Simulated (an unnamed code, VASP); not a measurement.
# AlRu (RuAl strained to the junction's net): VASP beside the unnamed code

Wanted: the spread between two codes on one cell, functional and k mesh. The cell is generated by rule, not measured, and may not be a known phase. The structure shown is the end of the unnamed-code relaxation below.

Calculated with the unnamed code; plane waves, with VASP 6.6.1 beside it; PBE.

The structure was built from a prototype and need not be the compound's stable phase.

## Step 1: The starting structure

Symmetry: Pm-3m, No. 221, cubic system. Conventional cell: a = 3.002 Å, b = 3.002 Å, c = 3.002 Å, α = 90.00°, β = 90.00°, γ = 90.00°. Nearest to Ru lie 8 Al at 2.60 Å. Nearest to Al lie 8 Ru at 2.60 Å. Farther neighbours are not listed. That group holds within 0.01 Å; judged at 0.001 Å it is P4/mmm (No. 123).

## Step 2: unnamed code: relaxation, PBE

The unnamed code runs on its default PAW (the set named soft_2) files.

This run makes the geometry at which the two programs are then compared.

Input file input.yaml:

```yaml
crystal:
  lattice:
    - [3.0, 0.0, 0.0]
    - [0.0, 3.0, 0.0]
    - [0.0, 0.0, 3.0]
  atoms:
    - { symbol: Ru, position: [0.0, 0.0, 0.0] }
    - { symbol: Al, position: [0.5, 0.5, 0.5] }
kpoints:
  mp_grid: { grid: [12, 12, 10] }
scf:
  occupations: { method: fermi_dirac, width: 0.1 }
  max_iter: 150
hamiltonian:
  xc: pbe
relax:
  f_tol: 0.01
  max_steps: 40
  cell: { fix: [a, b, angles] }
```

Command:

```console
$ dft run input.yaml --threads 4 --pin off --max-ram 10240MiB --backend cpu --events-out ev --progress --plain --runs-dir out
```

Numbers of over 12 decimals in the logs are rounded to 6 here.

What it wrote:

```text
Warning: crystal.symmetry: narrowed to the stabiliser of the fixed cell quantities (relax.cell.fix) — unitary ops 48 → 16. The narrowing is safe, since a smaller group never makes results wrong: the run goes on under it, on as many k-points as the starting group would need, or more. Excluded: 32 operations that would move a fixed cell quantity at a test strain (relax.cell.fix fixes a, b, alpha, beta, gamma). The cell can leave their symmetry as it relaxes.
Engine: dft, aarch64-unknown-linux-gnu
Pseudopotentials: kind: paw
Pseudopotential: Ru, paw, valence charge 16, recommended cutoff 420 eV (normal), Ru.paw
Pseudopotential: Al, paw, valence charge 3, recommended cutoff 420 eV (normal), Al.paw
Functional definition: PBE
  parameter kappa = 0.804
  parameter beta = 0.066725
  exchange = pbe_x(kappa = kappa, mu = beta*pi^2/3)
  correlation = pbe_c(beta = beta)
Crystal: 2 atoms, lattice volume = 27.000 Å³
Basis set: ecut = 420 eV, 515 PW (Γ), exchange–correlation on 48×48×48 points (8 copies of the dense FFT grid, shifted against one another)
Bands: 14, of which v1, the nominal top of the filled ones, is band 10 counted from 1 (9 counted from 0)
Symmetry: 16 space group operations
k-points: 168 of 1440
Non-local potential: Ru, projectors of the file, l = 0: 3, l = 1: 2, l = 2: 2, l = 3: 1
Non-local potential: Al, projectors of the file, l = 0: 2, l = 1: 2, l = 2: 1
PAW form: soft (Blöchl's): semilocal exchange-correlation on the pseudo side does not see the compensation charge
PAW one-centre angular grid: Ru, 590 points (default); XC on 64 Gauss nodes
PAW one-centre angular grid: Al, 110 points (default); XC on 64 Gauss nodes
Initial density: superposition of atomic densities (neutral atoms: chi_scale 0, normalization atom), corrected by the library's trained network
Initial wavefunctions: pseudopotential atomic-orbital guess
Functional: x = pbe(κ = 0.804, μ = 0.219515), c = pbe(β = 0.066725)
SCF iter   1: F=—  HF=-6417.499771 eV  |F-HF|=—  |Δ(HF+E_count)|=         —  Δρ=3.80e-3  dr2=4.15e-3  ethr=1.77e-3  ⟨swp⟩=5.0  Hψ=12258  notcnv=0
preconditioner: auto → none  [metal: Δε(μ)=0.027 eV  Ē_g=8.806 eV  σ=0.100 eV  W_gap=0.07  n_scr=6 (ndim 8)  ℏωp=23.7 eV  f_vac=0.000  D(μ)=1.46/eV (n_scr^D=18)  sad-step TF]
SCF iter   2: F=—  HF=-6417.499177 eV  |F-HF|=—  |Δ(HF+E_count)|=   5.95e-4  Δρ=2.30e-3  dr2=1.75e-3  ethr=2.18e-5  ⟨swp⟩=2.0  Hψ=3918  notcnv=0
SCF iter   3: F=—  HF=-6417.498830 eV  |F-HF|=—  |Δ(HF+E_count)|=   3.46e-4  Δρ=2.89e-4  dr2=1.71e-5  ethr=9.22e-6  ⟨swp⟩=2.1  Hψ=2961  notcnv=0
SCF iter   4: F=—  HF=-6417.498809 eV  |F-HF|=—  |Δ(HF+E_count)|=   2.09e-5  Δρ=8.72e-5  dr2=9.25e-7  ethr=8.99e-8  ⟨swp⟩=2.1  Hψ=3123  notcnv=0
iter 5 did not close the SCF: its close was put off for the readings that it lacked (scf_convergence_deferred on its scf_iter line)
SCF iter   5: F=-6417.498809 eV  HF=-6417.498809 eV  |F-HF|=2.11e-9  |Δ(HF+E_count)|=   3.48e-8  Δρ=1.03e-5  dr2=6.98e-9  ethr=4.87e-9  ⟨swp⟩=2.3  Hψ=3896  notcnv=0
SCF iter   6: F=-6417.498809 eV  HF=-6417.498809 eV  |F-HF|=2.24e-10  |Δ(HF+E_count)|=  7.79e-10  Δρ=2.45e-6  dr2=5.24e-10  ethr=3.67e-11  ⟨swp⟩=1.9  Hψ=7245  notcnv=0
SCF 1 converged in 6 iterations: F = -6417.498809 eV  dr2 = 5.24e-10
  greatest PAW one-centre occupation: 0.998 electrons in one spin orbital (limit 2), on the Ru atom at site 0 (counted from 0), in its partial waves of l = 0
relax step   1: F+E_penalty+E_count = -6417.49880928 eV  Δ(F+E_penalty+E_count) = +0.000e0 eV  max|allowed force component| = 7.396e-32 eV/Å  Δτ_max = 0.0000 Å  P = +0.897 GPa  Ω = 27.000 Å³  fix = [a, b, alpha, beta, gamma]  reactions: a +1.032, b +1.032 GPa  (6 SCF iters, dr2 threshold 1.00e-7 eV, accepted)
[...]
relax step   2: F+E_penalty+E_count = -6417.49887586 eV  Δ(F+E_penalty+E_count) = -6.658e-5 eV  max|allowed force component| = 4.437e-31 eV/Å  Δτ_max = 0.0000 Å  P = +0.388 GPa  Ω = 27.067 Å³  energy of the carried Pulay correction = -2.808e-5 eV  fix = [a, b, alpha, beta, gamma]  reactions: a +0.668, b +0.668 GPa  (6 SCF iters, dr2 threshold 2.00e-7 eV, accepted)
[...]
relax step   3: F+E_penalty+E_count = -6417.49888958 eV  Δ(F+E_penalty+E_count) = -1.372e-5 eV  max|allowed force component| = 4.930e-30 eV/Å  Δτ_max = 0.0000 Å  P = +0.497 GPa  Ω = 27.053 Å³  energy of the carried Pulay correction = -2.207e-5 eV  fix = [a, b, alpha, beta, gamma]  reactions: a +0.745, b +0.745 GPa  (6 SCF iters, dr2 threshold 7.27e-8 eV, accepted)
[...]
relax step   4: F+E_penalty+E_count = -6417.49890933 eV  Δ(F+E_penalty+E_count) = -1.976e-5 eV  max|allowed force component| = 4.980e-30 eV/Å  Δτ_max = 0.0000 Å  P = +0.497 GPa  Ω = 27.053 Å³  fix = [a, b, alpha, beta, gamma]  reactions: a +0.746, b +0.746 GPa  stress off target by 7.31e-4 GPa on what of the cell is left free  SCF on the basis re-selected at this cell (its energy is not comparable with the rows above)  (8 SCF iters)
basis re-selected at this cell: Δ(F+E_penalty+E_count) = -1.976e-5 eV, ΔP = +0.000 GPa vs the last step (what re-selecting the basis moved, of the pressure what is left beyond the Pulay correction that the steps carried, after the strain that the cell walked since its last selection, with what the two solves' SCF thresholds leave and, on support functions, any second-order correction that the steps lacked; it is no m [...]
SCF converged after 8 iterations
Free energy (F): -6417.498909 eV
Harris-Foulkes:  -6417.498909 eV  (|F-HF|=3.64e-12)
Internal energy: -6417.450016 eV  (E = F + TS)
E sigma→0 (E₀):  -6417.474463 eV
Entropy (-TS):   -0.048893 eV (-24.447 meV/atom)
Fermi energy:    15.922109 eV
--- Per-component energies (eV) ---
  E_band       = -123.290806
  E_kinetic    = 542.725784
  E_local      = -1807.888336  (includes V_loc(G=0)·N_el)
  E_nonlocal   = 354.563318
  E_hartree    = 642.298545
  E_xc         = -232.028971
  E_vxc        = -270.464720  (∫ρ·V_xc dr)
  E_paw        = -3929.175823  (= ΣΔE_a)
  E_vpaw       = -226.823772  (= ΣTr[D̂ρ^β])
  E_aug_tail   = -0.000170  (compensation charges beyond the density's cutoff)
  E_ewald      = -1987.944363
  E_smearing   = -0.048893  (= −TS)
  E_closure    = 0.000000  (closes the sum)
  Σ components = -6417.498909   (vs F -6417.498909, Δ=0.00e0)
--- Forces (eV/Å), atoms counted from 1 ---
  atom   1  Ru     0.00000000     0.00000000     0.00000000
  atom   2  Al    -0.00000000    -0.00000000     0.00000000
  max |Σ_I F_I| component: 3.25e-30 eV/Å
--- Stress (GPa, compression-positive) ---
        0.745526      -0.000000      -0.000000
       -0.000000       0.745526      -0.000000
       -0.000000      -0.000000      -0.000731
  P = ⅓ Tr σ = 0.4968 GPa (4.968 kbar)
--- Relaxed structure (3 steps of the walk, 3 accepted, 1 SCFs on fresh bases) ---
  F+E_penalty+E_count = -6417.49890933 eV   max|allowed force component| = 4.980e-30 eV/Å   (the final SCF, on the basis selected at the relaxed cell)
  cell:  # Å, volume = 27.0527 Å³
    - [3.0, 0.0, 0.0]
    - [0.0, 3.0, 0.0]
    - [0.0, 0.0, 3.005855]
  atoms:
    - { symbol: Ru, position: [0, 0, 0.0] }
    - { symbol: Al, position: [0.5, 0.5, 0.500000] }
```

Elapsed: 3.8 s, on 4 threads of Arm Neoverse V1, shared host; peak memory 0.37 GiB.

## Step 3: VASP: single point, PBE

The same cell, functional, mesh and smearing now go to VASP, with its own data sets.

Lines of VASP's logs that name or quote its potential files are left out.

Input file INCAR:

```
SYSTEM = AlRu
PREC = Accurate
ENCUT = 500
EDIFF = 1E-06
NELM = 120
ISMEAR = -1
SIGMA = 0.1
LREAL = .FALSE.
ALGO = Normal
GGA = PE
NBANDS = 14
LASPH = .TRUE.
LORBIT = 11
LWAVE = .FALSE.
LCHARG = .FALSE.
ISIF = 2
GGA_COMPAT = .FALSE.
```

Input file POSCAR:

```
AlRu
1.0
    3.0000000000      0.0000000000      0.0000000000
    0.0000000000      3.0000000000      0.0000000000
    0.0000000000      0.0000000000      3.0058547292
Ru Al
1 1
Direct
    0.0000000000      0.0000000000      0.0000000000
    0.5000000000      0.5000000000      0.5000000000
```

Input file KPOINTS:

```
Automatic mesh
0
Gamma
12 12 10
0 0 0
```

PAW data sets: Ru_pv and Al (PBE family, release 64).

Command:

```console
$ mpirun -np 1 vasp_std
```

What it wrote:

```text
[banner, memory and clock lines left out]
running    1 mpi-ranks, on    1 nodes
 distrk:  each k-point on    1 cores,    1 groups
 distr:  one band on    1 cores,    1 groups

 POSCAR found type information on POSCAR RuAl
 POSCAR found :  2 types and       2 ions
 LDA part: xc-table for (Slater+PW92), standard interpolation
 POSCAR, INCAR and KPOINTS ok, starting setup
 FFT: planning ... GRIDC
 FFT: planning ... GRID_SOFT
 FFT: planning ... GRID
 WAVECAR not read
 entering main loop
       N       E                     dE             d eps       ncg     rms          rms(c)
DAV:   1     0.112797075998E+03    0.11280E+03   -0.89773E+03  4712   0.110E+03
DAV:   2    -0.130471472317E+02   -0.12584E+03   -0.12042E+03  5160   0.312E+02
DAV:   3    -0.149437699531E+02   -0.18966E+01   -0.18841E+01  6002   0.406E+01
DAV:   4    -0.149590604759E+02   -0.15291E-01   -0.15284E-01  5472   0.373E+00
DAV:   5    -0.149594406297E+02   -0.38015E-03   -0.38013E-03  6660   0.487E-01    0.119E+01
DAV:   6    -0.143765780997E+02    0.58286E+00   -0.26513E+00  4908   0.186E+01    0.231E+00
DAV:   7    -0.143056901023E+02    0.70888E-01   -0.21490E-01  4854   0.545E+00    0.200E+00
DAV:   8    -0.142903577170E+02    0.15332E-01   -0.18162E-02  5820   0.122E+00    0.188E-01
DAV:   9    -0.142902088226E+02    0.14889E-03   -0.52245E-04  6156   0.166E-01    0.126E-01
DAV:  10    -0.142902050178E+02    0.38048E-05   -0.32259E-05  5810   0.666E-02    0.106E-02
DAV:  11    -0.142902035062E+02    0.15117E-05   -0.21265E-06  5274   0.171E-02    0.512E-03
DAV:  12    -0.142902030578E+02    0.44832E-06   -0.69008E-08  3900   0.275E-03
   1 F= -.14290203E+02 E0= -.14265747E+02  d E =-.489119E-01
```

From OUTCAR (step 3):

```text
ion  position               nearest neighbor table
   1  0.000  0.000  0.000-   2 2.60   2 2.60   2 2.60   2 2.60   2 2.60   2 2.60   2 2.60   2 2.60

  LATTYP: Found a simple tetragonal cell.
 ALAT       =     3.0000000000
 C/A-ratio  =     1.0019515764

 Subroutine GETGRP returns: Found 16 space group operations
 (whereof 16 operations were pure point group operations)

The static configuration has the point symmetry D_4h.

 Found    168 irreducible k-points:

   k-points           NKPTS =    168   k-points in BZ     NKDIM =    168   number of bands    NBANDS=     14

   dimension x,y,z NGX =    24 NGY =   24 NGZ =   24
   dimension x,y,z NGXF=    48 NGYF=   48 NGZF=   48

   ENCUT  =  500.0 eV  36.75 Ry    6.06 a.u.   5.47  5.47  5.48*2*pi/ulx,y,z

   NELECT =      17.0000    total number of electrons

 k-points in reciprocal lattice and weights: Automatic mesh
   0.00000000  0.00000000  0.00000000       0.001
   0.08333333  0.00000000  0.00000000       0.003
   0.16666667  0.00000000  0.00000000       0.003
   0.25000000  0.00000000  0.00000000       0.003
   0.33333333  0.00000000  0.00000000       0.003
   0.41666667  0.00000000  0.00000000       0.003
   0.50000000  0.00000000  0.00000000       0.001
   0.08333333  0.08333333  0.00000000       0.003
   0.16666667  0.08333333  0.00000000       0.006
[...]
0.50000000  0.41666667  0.50000000       0.003
   0.50000000  0.50000000  0.50000000       0.001

 average (electrostatic) potential at core
       1 -68.2796       2 -68.7607

 E-fermi :  10.5780

 k-point     1 :       0.0000    0.0000    0.0000
  band No.  band energies     occupation
    ...
      2     -31.1929      2.00000
      3     -31.1929      2.00000
      4       0.9573      2.00000
      5       7.0543      2.00000
      6       7.0661      2.00000
      7      10.7367      0.33953
      8      10.7367      0.33953
      9      10.7556      0.28962
     10      16.5618      0.00000
     11      16.6186      0.00000
    ...

 k-point     2 :       0.0833    0.0000    0.0000
  band No.  band energies     occupation
    ...
      4       1.0896      2.00000
      5       7.1003      2.00000
      6       7.1109      2.00000
      7      10.5726      1.02704
      8      10.5928      0.92626
      9      10.7528      0.29657
     10      15.9819      0.00000
     11      16.8273      0.00000
     12      16.8825      0.00000
     13      21.1992      0.00000
    ...

 k-point     3 :       0.1667    0.0000    0.0000
  band No.  band energies     occupation
    ...
      4       1.4784      2.00000
      5       7.1885      2.00000
      6       7.2345      2.00000
      7      10.1754      1.96492
      8      10.1983      1.95609
      9      10.7972      0.20103
     10      14.7459      0.00000
     11      17.5292      0.00000
     12      17.5810      0.00000
     13      20.4722      0.00000
    ...

  Total        0.1224309      0.1224309     -0.0043978      0.0000000      0.0000000      0.0000000
  in kB        7.2508886      7.2508886     -0.2604538      0.0000000      0.0000000      0.0000000
  external PRESSURE =       4.7471078 kB  Pullay stress =       0.0000000 kB

  energy-cutoff  :      500.00
  volume of cell :       27.05
      direct lattice vectors                 reciprocal lattice vectors
     3.000000000  0.000000000  0.000000000     0.333333333  0.000000000  0.000000000
     0.000000000  3.000000000  0.000000000     0.000000000  0.333333333  0.000000000
     0.000000000  0.000000000  3.005854729     0.000000000  0.000000000  0.332684075

 POSITION                                       TOTAL-FORCE (eV/Angst)
 -----------------------------------------------------------------------------------
      0.00000      0.00000      0.00000         0.000000      0.000000      0.000000
      1.50000      1.50000      1.50293         0.000000      0.000000      0.000000
 -----------------------------------------------------------------------------------
    total drift:                                0.000000      0.000000      0.000000

  FREE ENERGIE OF THE ION-ELECTRON SYSTEM (eV)
  ---------------------------------------------------
  free  energy   TOTEN  =       -14.2902030578 eV

  energy  without entropy=      -14.2412911337  energy(sigma->0) =      -14.26574710

 total charge
# of ion       s       p       d       tot
------------------------------------------
    1        0.334   6.239   6.194  12.767
    2        0.390   0.414   0.000   0.803
--------------------------------------------------
tot          0.723   6.653   6.194  13.571

[... 3 further parts left out ...]
```

The run ends at a pressure of 0.47 GPa.

## Step 4: Differences

Known differences besides the potentials themselves: the data sets hold 19 valence electrons in the unnamed code (on its default PAW (the set named soft_2) files) and 17 in VASP; the cutoff is 420 eV in the unnamed code and 500 eV in VASP; the unnamed code's pressure holds a Pulay correction, VASP's none. Total energies have different zeros and are not compared.

Both answers:

| quantity | unnamed code | VASP | difference |
| --- | --- | --- | --- |
| pressure (GPa) | 0.50 | 0.47 | +0.02 |

## Step 5: Outcome

| Quantity | Value |
| --- | --- |
| difference in pressure (single point, PBE) | 0.022 GPa |

In words: The difference in pressure is 0.022 GPa (single point, PBE), within the 1 GPa picked in this series as the mark of a large difference. The data sets hold unlike numbers of valence electrons (19 in the unnamed code and 17 in VASP), so part of the differences may come from the potentials. Such differences can come from data sets, numerical settings and the points named under the comparisons, not from the functional's error against experiment.

[Lines on the potential files, build, host, timing and source positions are cut from VASP's logs without a mark.]

[Logs are printed without paths, hosts, clocks, repeated set-up lines and the standing remarks that a program may print on its own settings, such as how far it seeks lower states.]

[Hosts, paths, dates, database ids (printed as entryN), source tags and the programs' standing remarks are cut or masked in the printed files.]

[VASP runs that did not converge can be left out without a line of their own.]
